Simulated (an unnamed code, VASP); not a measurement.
# Te2Mo: VASP beside the unnamed code, part 2 of 3

One calculation is typed for both programs; each brings its own data sets. How far apart do they land? The cell is taken from a series of runs on this material, whose earlier steps may have relaxed, scaled, displaced or heated it; both programs get it as it stands.

VASP 6.6.1 and the unnamed code.

So far: Starting point; VASP: zone-centre phonons, PBEsol, pair 1.

## 3. The unnamed code: zone-centre phonons, PBEsol, pair 1

Level of this step: the unnamed code beside VASP: Kohn-Sham DFT, plane waves, PBEsol (unnamed code).

The unnamed code runs on its PAW soft_1 files.

The same cell, functional and mesh now go to the unnamed code, which takes its cutoff from its data sets.

input.yaml

```yaml
crystal:
  lattice:
    - [3.4909760873, 0.0, 0.0]
    - [-1.7454880436, 2.9930412359, 0.0]
    - [0.0, 0.0, 31.0]
  atoms:
    - { symbol: Mo, position: [0.3327812693, 0.6655625387, 0.3225806452] }
    - { symbol: Te, position: [0.6669426987, 0.3338853973, 0.3809742316] }
    - { symbol: Te, position: [0.6669426987, 0.3338853973, 0.2641870588] }
  periodic: [true, true, false]
kpoints:
  mp_grid: { grid: [9, 9, 1] }
hamiltonian:
  xc: pbesol
  pseudopotentials: { kind: paw, paw: { folder: soft_1 }, xc_functional: pbe }
scf:
  occupations: { method: fixed }
output:
  eigenvalues: true
phonons:
  method: dfpt
```

Command:

```sh
$ dft run input.yaml --threads 4 --pin off --max-ram 16384MiB --backend cpu --events-out ev --progress --plain --runs-dir out
```

Numbers of over 12 decimals in the logs are rounded to 6 here.

Log:

```text
Warning: crystal.symmetry: narrowed to the stabiliser of the run's FFT grids — unitary ops 4 → 2. A phonons.method: dfpt run fills in the rows of the dynamical matrix that it does not solve by its symmetry operations, which is exact only for operations that map its FFT grids onto themselves: filled in by any other, the frequencies could depend on the order in which like atoms are typed, or, by more than the grids' own error, on where the crystal sits among the grids' points. Excluded: 2 operations. The run can therefore solve more perturbations, solve them on more k-points, or both, and cost more. [rest of the remark cut]
Engine: dft, aarch64-unknown-linux-gnu
Pseudopotentials: kind: paw
Pseudopotential: Mo, paw, valence charge 14, recommended cutoff 420 eV (normal), soft_1/Mo.paw
Pseudopotential: Te, paw, valence charge 16, recommended cutoff 420 eV (normal), soft_1/Te.paw
Functional definition: PBEsol
  exchange = pbesol_x
  correlation = pbesol_c
Crystal: 3 atoms, lattice volume = 323.908 Å³
Basis set: ecut = 420 eV, 6301 PW (Γ), exchange–correlation on 48×48×432 points (8 copies of the dense FFT grid, shifted against one another)
Bands: 28, of which v1, the nominal top of the filled ones, is band 23 counted from 1 (22 counted from 0)
Symmetry: 4 space group operations
k-points: 25 of 81 (irreducible under 2 space group operations, time reversal used)
Non-local potential: Mo, projectors of the file, l = 0: 3, l = 1: 2, l = 2: 2, l = 3: 1
Non-local potential: Te, projectors of the file, l = 0: 2, l = 1: 2, l = 2: 2, l = 3: 1
PAW form: soft (Blöchl's): semilocal exchange-correlation on the pseudo side does not see the compensation charge
PAW frozen core: Mo, regenerated for the run's functional, and the local potential with it (the file was generated under x = pbe(κ = 0.804, μ = 0.219515), c = pbe(β = 0.066725))
PAW frozen core: Te, regenerated for the run's functional, and the local potential with it (the file was generated under x = pbe(κ = 0.804, μ = 0.219515), c = pbe(β = 0.066725))
PAW one-centre angular grid: Mo, 590 points (default); XC on 64 Gauss nodes
PAW one-centre angular grid: Te, 590 points (default); XC on 64 Gauss nodes
Initial density: superposition of atomic densities (neutral atoms: chi_scale 0, normalization atom)
Initial wavefunctions: pseudopotential atomic-orbital guess
Functional: x = pbesol(κ = 0.804, μ = 0.123457), c = pbesol(β = 0.046)
SCF iter   1: F=—  HF=-18702.222068 eV  |F-HF|=—  |Δ(HF+E_count)|=         —  Δρ=2.39e-2  dr2=2.50e0  ethr=3.10e-3  ⟨swp⟩=7.5  Hψ=3569  notcnv=0  defer=68
preconditioner: auto → Resta (q_TF=auto, 1.971 Å⁻¹)  ε∞=2.2  [insulator: Δε(μ)=1.298 eV  Ē_g=7.842 eV  n_scr=18 (ndim 8)  ℏωp=8.8 eV  f_vac=0.743  ε∞_Penn≈2.2  vacuum switching on, ρ_ref=4.5e-3 e/Å³]
SCF iter   2: F=—  HF=-18701.704567 eV  |F-HF|=—  |Δ(HF+E_count)|=   5.18e-1  Δρ=1.23e-2  dr2=1.83e0  ethr=3.10e-3  ⟨swp⟩=4.0  Hψ=1631  notcnv=0  defer=69
SCF iter   3: F=—  HF=-18701.574420 eV  |F-HF|=—  |Δ(HF+E_count)|=   1.30e-1  Δρ=1.03e-2  dr2=7.44e-1  ethr=3.10e-3  ⟨swp⟩=3.6  Hψ=1073  notcnv=0  defer=72
SCF iter   4: F=—  HF=-18701.496508 eV  |F-HF|=—  |Δ(HF+E_count)|=   7.79e-2  Δρ=5.14e-3  dr2=1.53e-1  ethr=1.62e-3  ⟨swp⟩=2.2  Hψ=1016  notcnv=0  defer=71
SCF iter   5: F=—  HF=-18701.481643 eV  |F-HF|=—  |Δ(HF+E_count)|=   1.49e-2  Δρ=7.09e-4  dr2=1.18e-3  ethr=3.33e-4  ⟨swp⟩=3.0  Hψ=1112  notcnv=0  defer=75
SCF iter   6: F=—  HF=-18701.482276 eV  |F-HF|=—  |Δ(HF+E_count)|=   6.34e-4  Δρ=4.43e-4  dr2=5.92e-4  ethr=2.57e-6  ⟨swp⟩=3.8  Hψ=1607  notcnv=0  defer=75
SCF iter   7: F=—  HF=-18701.482257 eV  |F-HF|=—  |Δ(HF+E_count)|=   1.98e-5  Δρ=1.72e-4  dr2=8.04e-5  ethr=1.29e-6  ⟨swp⟩=3.0  Hψ=1360  notcnv=0  defer=75
SCF iter   8: F=—  HF=-18701.482232 eV  |F-HF|=—  |Δ(HF+E_count)|=   2.46e-5  Δρ=5.27e-5  dr2=4.76e-6  ethr=1.75e-7  ⟨swp⟩=4.0  Hψ=1630  notcnv=0  defer=75
SCF iter   9: F=—  HF=-18701.482225 eV  |F-HF|=—  |Δ(HF+E_count)|=   6.84e-6  Δρ=9.52e-6  dr2=3.35e-7  ethr=1.04e-8  ⟨swp⟩=4.1  Hψ=1641  notcnv=0  defer=75
SCF iter  10: F=—  HF=-18701.482317 eV  |F-HF|=—  |Δ(HF+E_count)|=   9.21e-5  Δρ=5.14e-6  dr2=1.25e-7  ethr=7.29e-10  ⟨swp⟩=3.4  Hψ=1548  notcnv=0  defer=73
SCF iter  11: F=—  HF=-18701.482317 eV  |F-HF|=—  |Δ(HF+E_count)|=   8.63e-9  Δρ=2.27e-6  dr2=1.51e-8  ethr=2.72e-10  ⟨swp⟩=3.0  Hψ=1031  notcnv=0  defer=73
SCF iter  12: F=—  HF=-18701.482317 eV  |F-HF|=—  |Δ(HF+E_count)|=   1.82e-9  Δρ=1.46e-7  dr2=1.02e-10  ethr=3.29e-11  ⟨swp⟩=3.4  Hψ=1426  notcnv=0  defer=73
SCF iter  13: F=-18701.482317 eV  HF=-18701.482317 eV  |F-HF|=1.09e-10  |Δ(HF+E_count)|=  5.82e-11  Δρ=3.65e-8  dr2=5.69e-12  ethr=1.00e-12  ⟨swp⟩=28.9  Hψ=7689  notcnv=0
SCF 1 converged in 13 iterations: F = -18701.482317 eV  dr2 = 5.69e-12
  greatest PAW one-centre occupation: 0.998 electrons in one spin orbital (limit 2), on the Mo atom at site 0 (counted from 0), in its partial waves of l = 0
DFPT response loops at Γ: preconditioner auto → none (the input reference at scf.mixing.eps_inf says where Resta's filter doesn't serve); β = 0.50; Broyden in place of MSR1
SCF converged after 13 iterations
Free energy (F): -18701.482317 eV
Harris-Foulkes:  -18701.482317 eV  (|F-HF|=1.09e-10)
Internal energy: -18701.482317 eV  (E = F + TS)
E sigma→0 (E₀):  -18701.482317 eV
Fermi energy:    -4.905160 eV
--- Per-component energies (eV) ---
  E_band       = -1361.609352
  E_kinetic    = 769.922917
  E_local      = -112264.241161  (includes V_loc(G=0)·N_el)
  E_nonlocal   = 289.403975
  E_hartree    = 55611.814298
  E_xc         = -418.789075
  E_vxc        = -423.753464  (∫ρ·V_xc dr)
  E_paw        = -12343.576131  (= ΣΔE_a)
  E_vpaw       = -956.570557  (= ΣTr[D̂ρ^β])
  E_aug_tail   = 0.000224  (compensation charges beyond the density's cutoff)
  E_ewald      = 49653.023713
  E_core_change = 0.958922  (= ΣΔE_core)
  E_smearing   = -0.000000  (= −TS)
  E_closure    = -0.000000  (closes the sum)
  Σ components = -18701.482317   (vs F -18701.482317, Δ=0.00e0)
--- Band table (eV; the first three rows and the last of 25) ---
  k-point 0: bands = [... 19 lower, -6.4630, -5.7351, -5.6722, -5.5296, -1.6107 (-1.6107°), -1.5422 (-1.5422°), -1.3342 (-1.3342°), -1.2333, ... 1 higher]
  k-point 1: bands = [... 19 lower, -6.4008, -5.9707, -5.6094, -5.5267, -2.2269, -2.1864, -1.7231 (-1.7231°), -1.4788, ... 1 higher]
  k-point 2: bands = [... 19 lower, -6.4779, -5.9939, -5.9582, -5.6840, -3.2529, -2.6427, -2.4660, -1.2615, ... 1 higher]
  k-point 24: bands = [... 19 lower, -7.8200, -7.2322, -6.1618, -5.2580, -3.5557, -3.0728, -2.7676, -1.2534, ... 1 higher]
  ° read free of the cell's end (the report's vacuum.weakly_bound_levels)
--- Phonons (Γ-DFPT): 9 representative perturbations + reference, on 25 of 81 k-points (Σ response iterations 37) ---
  ASR residual: 9.697e-5 → 0.000e0 eV/Å²; symmetrization residual: 4.728e-5 eV/Å²
  The last average, over the group as it would stand without the narrowing to the FFT grids, took up to 8.396e-6 eV/Å² of the zone centre's force constants
  ASR residual per site (eV/Å²): 9.70e-5 7.22e-5 6.67e-5
  Γ frequencies (cm⁻¹): 0.00 0.00 0.00 118.23 118.44 173.40 238.22 239.30 295.82
  non-analytic LO–TO correction: not included (Born effective charges unavailable; polar crystals: no LO–TO splitting at Γ)
```

Elapsed: 72 s, on 4 threads of Arm Neoverse V1, shared host; peak memory 1.2 GiB.

## 4. Side by side

Known differences besides the potentials themselves: fixed occupations in the unnamed code, narrow Gaussian smearing in VASP; the unnamed code cuts the interaction across the vacuum, VASP repeats the sheet without a dipole correction; the data sets hold 46 valence electrons in the unnamed code (on its PAW soft_1 files) and 26 in VASP; the cutoff is 420 eV in the unnamed code and 500 eV in VASP; the unnamed code makes its cores anew for this functional, VASP keeps those of its PBE data sets. Total energies have different zeros and are not compared.

Compared:

```csv
quantity,unnamed code,VASP,difference
optical mode 1 (cm⁻¹),118.2,118.3,-0.04 %
optical mode 2 (cm⁻¹),118.4,118.5,-0.06 %
optical mode 3 (cm⁻¹),173.4,174.0,-0.37 %
optical mode 4 (cm⁻¹),238.2,238.2,+0.00 %
optical mode 5 (cm⁻¹),239.3,239.3,+0.00 %
optical mode 6 (cm⁻¹),295.8,296.7,-0.29 %
```

Modes are paired by rising frequency, not by their patterns, so a pair may set unlike modes beside each other; they are those without the splitting of longitudinal modes. Where the cell holds vacuum, a pressure given here is an average over it and none of the material.

## 5. The unnamed code: zone-centre phonons, PBEsol, pair 2

Second derivatives magnify differences that forces hide, and they need a tight electronic threshold.

The cell is taken from a series of runs on this material, whose earlier steps may have relaxed, scaled, displaced or heated it; both programs get it as it stands.

input.yaml, the sections that differ from step 3:

```yaml
crystal:
  lattice:
    - [3.4909760873, 0.0, 0.0]
    - [-1.7454880436, 3.0232739756, 0.0]
    - [0.0, 0.0, 31.0]
  atoms:
    - { symbol: Mo, position: [0.3333333333, 0.6666666667, 0.3225806452] }
    - { symbol: Te, position: [0.6666666667, 0.3333333333, 0.3807536595] }
    - { symbol: Te, position: [0.6666666667, 0.3333333333, 0.2644076308] }
  periodic: [true, true, false]
# kpoints, hamiltonian, scf, output, phonons: as in step 3
```

Log:

```text
[...]
Crystal: 3 atoms, lattice volume = 327.179 Å³
Basis set: ecut = 420 eV, 6373 PW (Γ), exchange–correlation on 48×48×432 points (8 copies of the dense FFT grid, shifted against one another)
Bands: 28, of which v1, the nominal top of the filled ones, is band 23 counted from 1 (22 counted from 0)
Symmetry: 12 space group operations
[...]
k-point 24: bands = [... 19 lower, -7.8116, -7.2090, -6.1405, -5.3153, -3.5639, -3.0910, -2.7947, -1.2672, ... 1 higher]
  ° read free of the cell's end (the report's vacuum.weakly_bound_levels)
[...]
ASR residual: 1.250e-4 → 0.000e0 eV/Å²; symmetrization residual: 8.500e-5 eV/Å²
[...]
ASR residual per site (eV/Å²): 8.29e-5 1.25e-4 1.22e-4
  Γ frequencies (cm⁻¹): 0.00 0.00 0.00 118.18 118.18 173.34 238.23 238.23 295.27
[...]
[key lines of the parts left out:]
SCF converged after 13 iterations
Free energy (F): -18701.485408 eV
Fermi energy:    -4.926157 eV
```

It took 52 s on 4 threads of Arm Neoverse V1, shared host; peak memory 1.2 GiB.

## 6. VASP: zone-centre phonons, PBEsol, pair 2

The same cell, functional and mesh now go to VASP, with its own data sets.

INCAR

```
SYSTEM = Te2Mo
PREC = Accurate
ENCUT = 500
EDIFF = 1E-08
NELM = 120
ISMEAR = 0
SIGMA = 0.01
LREAL = .FALSE.
ALGO = Normal
GGA = PS
NBANDS = 19
LASPH = .TRUE.
LORBIT = 11
LWAVE = .FALSE.
LCHARG = .FALSE.
ISIF = 2
IBRION = 8
GGA_COMPAT = .FALSE.
EFERMI = MIDGAP
NELMDL = -8
KPAR = 2
```

POSCAR

```
Te2Mo
1.0
    3.4909760873      0.0000000000      0.0000000000
   -1.7454880436      3.0232739756      0.0000000000
    0.0000000000      0.0000000000     31.0000000000
Mo Te
1 2
Direct
    0.3333333333      0.6666666667      0.3225806452
    0.6666666666      0.3333333334      0.3807536595
    0.6666666666      0.3333333334      0.2644076308
```

KPOINTS

```
Automatic mesh
0
Gamma
9 9 1
0 0 0
```

PAW data sets: Mo_sv and Te (PBE family, release 64).

Command:

```sh
$ mpirun -np 2 vasp_std
```

Log:

```text
[banner, memory and clock lines left out]
running    2 mpi-ranks, on    1 nodes
[...]
[... a notice as in an earlier step ...]

 LDA part: xc-table for (Slater+PW92), standard interpolation
 POSCAR, INCAR and KPOINTS ok, starting setup
[...]
entering main loop
       N       E                     dE             d eps       ncg     rms          rms(c)
DAV:   1     0.132645381748E+03    0.13265E+03   -0.11941E+04   648   0.963E+02
DAV:   2    -0.994830636170E+01   -0.14259E+03   -0.14059E+03   664   0.193E+02
DAV:   3    -0.201579895585E+02   -0.10210E+02   -0.10131E+02   618   0.461E+01
DAV:   4    -0.203780914368E+02   -0.22010E+00   -0.21952E+00   654   0.692E+00
[...]
DAV:  29    -0.196140988153E+02   -0.30246E-07    0.28857E-09   337   0.551E-05    0.557E-05
DAV:  30    -0.196140988291E+02   -0.13848E-07    0.30033E-09   292   0.241E-05    0.778E-06
DAV:  31    -0.196140988310E+02   -0.19222E-08    0.30798E-09   288   0.106E-05
   1 F= -.19614099E+02 E0= -.19614099E+02  d E =0.000000E+00
[...]
RMM:   9    -0.368818866588E-01    0.30018E-06    0.68724E-08  2631   0.199E-04    0.436E-05
RMM:  10    -0.368819236741E-01   -0.37015E-07   -0.26240E-08  3010   0.627E-05    0.236E-05
RMM:  11    -0.368819138317E-01    0.98424E-08   -0.70252E-09  2859   0.202E-05    0.816E-06
 first order change of Fermi-energy   0.12517E-03
 force on displaced ion       2 direction 1 :  -6.918  -0.001   0.001
 Linear response progress:
  Degree of freedom:   4/  4
       N       E                     dE             d eps       ncg     rms          rms(c)
RMM:   1    -0.916247430434E-01   -0.91625E-01    0.21471E-02  1101   0.111E+00
RMM:   2    -0.870181385521E-01    0.46066E-02   -0.60307E-03   779   0.345E-01    0.193E-01
RMM:   3    -0.869056473130E-01    0.11249E-03   -0.10347E-03   722   0.174E-01    0.184E-01
RMM:   4    -0.868413552562E-01    0.64292E-04   -0.14880E-04   711   0.725E-02    0.124E-01
[...]
RMM:  19    -0.868787434793E-01   -0.20237E-07   -0.61806E-08   821   0.292E-05    0.403E-05
RMM:  20    -0.868787596902E-01   -0.16211E-07   -0.11920E-08   836   0.250E-05    0.182E-05
RMM:  21    -0.868787623491E-01   -0.26588E-08   -0.11538E-08   786   0.121E-05    0.707E-06
 first order change of Fermi-energy   0.12047E+01
 force on displaced ion       2 direction 3 :   0.000  -0.000 -12.729
 Linear response finished
```

From OUTCAR (step 6):

```text
  Total        0.0485165      0.0485165      0.1034994      0.0000000      0.0000000      0.0000000
  in kB        0.2375822      0.2375822      0.5068299      0.0000000      0.0000000      0.0000000
  external PRESSURE =       0.3273315 kB  Pullay stress =       0.0000000 kB

 POSITION                                       TOTAL-FORCE (eV/Angst)
 -----------------------------------------------------------------------------------
     -0.00000      2.01552     10.00000         0.000000      0.000000     -0.000000
      1.74549      1.00776     11.80336         0.000000      0.000000      0.031275
      1.74549      1.00776      8.19664        -0.000000      0.000000     -0.031275
 -----------------------------------------------------------------------------------
    total drift:                                0.000001     -0.000000      0.000012

[... 2 further parts left out ...]
```

## 7. Side by side

What differs besides the data sets and the points named for the pairs above, as far as they apply: the data sets hold 46 valence electrons in the unnamed code (on its PAW soft_1 files) and 26 in VASP. Total energies have different zeros and are not compared.

Compared:

```csv
quantity,unnamed code,VASP,difference
optical mode 1 to 2 (cm⁻¹),118.2,118.2,-0.03 %
optical mode 3 (cm⁻¹),173.3,174.0,-0.39 %
optical mode 4 to 5 (cm⁻¹),238.2,238.3,-0.02 %
optical mode 6 (cm⁻¹),295.3,296.2,-0.31 %
```

Modes are paired by rising frequency, not by their patterns, so a pair may set unlike modes beside each other; they are those without the splitting of longitudinal modes. Where the cell holds vacuum, a pressure given here is an average over it and none of the material.

(Continued in part 3 of 3.)

[Lines on the potential files, build, host, timing and source positions are cut from VASP's logs without a mark.]

[Logs are printed without paths, hosts, clocks, repeated set-up lines and the standing remarks that a program may print on its own settings, such as how far it seeks lower states.]

[Hosts, paths, dates, database ids (printed as entryN), source tags and the programs' standing remarks are cut or masked in the printed files.]

[VASP runs that did not converge can be left out without a line of their own.]
